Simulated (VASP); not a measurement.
These are PBEsol GGA, VASP's PBE PAW potentials (set 64) (plane waves; VASP 6.6.1) values and carry that method's errors.

Gaps are without spin-orbit coupling.

**Question.** Order these relaxed crystals by band gap, smallest first: AgI, P6_3mc (186); SiO2, P3_221 (154); LiH, Fm-3m (225); C, Fd-3m (227).

**Answer.** AgI, P6_3mc (186) (1.23 eV), LiH, Fm-3m (225) (2.73 eV), C, Fd-3m (227) (4.03 eV), SiO2, P3_221 (154) (5.71 eV)
